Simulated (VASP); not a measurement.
OSZICAR of a VASP run on FeNi$_{3}$ (space group Pm-3m):

### OSZICAR
```
       N       E                     dE             d eps       ncg     rms          rms(c)
DAV:   1     0.970976484608E+02    0.97098E+02   -0.91900E+03  4148   0.713E+02
DAV:   2    -0.277641915283E+02   -0.12486E+03   -0.11532E+03  4012   0.180E+02
DAV:   3    -0.308875471797E+02   -0.31234E+01   -0.30864E+01  4216   0.343E+01
DAV:   4    -0.308982898245E+02   -0.10743E-01   -0.10742E-01  4100   0.200E+00
DAV:   5    -0.308983643803E+02   -0.74556E-04   -0.74555E-04  4212   0.166E-01    0.327E+01
DAV:   6    -0.239685512694E+02    0.69298E+01   -0.47570E+01  4084   0.677E+01    0.125E+01
DAV:   7    -0.277108791898E+02   -0.37423E+01   -0.24745E+01  4136   0.568E+01    0.298E+01
DAV:   8    -0.228939503211E+02    0.48169E+01   -0.59623E+00  4112   0.411E+01    0.357E+00
DAV:   9    -0.230411979234E+02   -0.14725E+00   -0.35577E-01  4044   0.489E+00    0.169E+00
DAV:  10    -0.230439615656E+02   -0.27636E-02   -0.11993E-02  4212   0.888E-01    0.902E-01
DAV:  11    -0.230439419375E+02    0.19628E-04   -0.72314E-03  4360   0.783E-01    0.442E-01
DAV:  12    -0.230443609832E+02   -0.41905E-03   -0.21537E-03  3996   0.524E-01    0.133E-01
DAV:  13    -0.230444898632E+02   -0.12888E-03   -0.25967E-04  4104   0.146E-01    0.368E-02
DAV:  14    -0.230445100365E+02   -0.20173E-04   -0.12215E-05  4068   0.355E-02    0.160E-02
DAV:  15    -0.230445062150E+02    0.38214E-05   -0.20101E-06  2728   0.207E-02    0.545E-03
DAV:  16    -0.230445052073E+02    0.10077E-05   -0.74764E-07  2116   0.862E-03    0.296E-03
DAV:  17    -0.230445048595E+02    0.34789E-06   -0.66201E-08  2044   0.394E-03
   1 F= -.23044505E+02 E0= -.22980337E+02  d E =-.128335E+00  mag=     4.1574
```

Question: Which electronic solver shows in the log?

Answer: It is blocked Davidson (ALGO = Normal, or the opening steps of other solvers). The INCAR had ALGO = Normal.

Question: How was spin treated?

Answer: Collinear spin (ISPIN = 2): the summary line carries one mag value, 4.16 μB in the cell.

Question: Can the final energy be trusted as converged?

Answer: Only in the electronic loop: self-consistency was reached, but the plane-wave cutoff of 180 eV (300 eV in the base run) is too low for Fe and Ni, so the total energy isn't converged with the basis and shouldn't be trusted. The loop stopped with EDIFF = 1E-6, NELM = 100 (PBEsol GGA, plane waves, VASP's PBE PAW potentials (set 64)).  The run has a spin-polarised start.

The structure comes from a computed database's FeNi3 entry; how it stands against other phases isn't given here. The cell was not relaxed at this level. The run is one of a series of settings (ENCUT = 180 against the base run), some of them coarse on purpose.
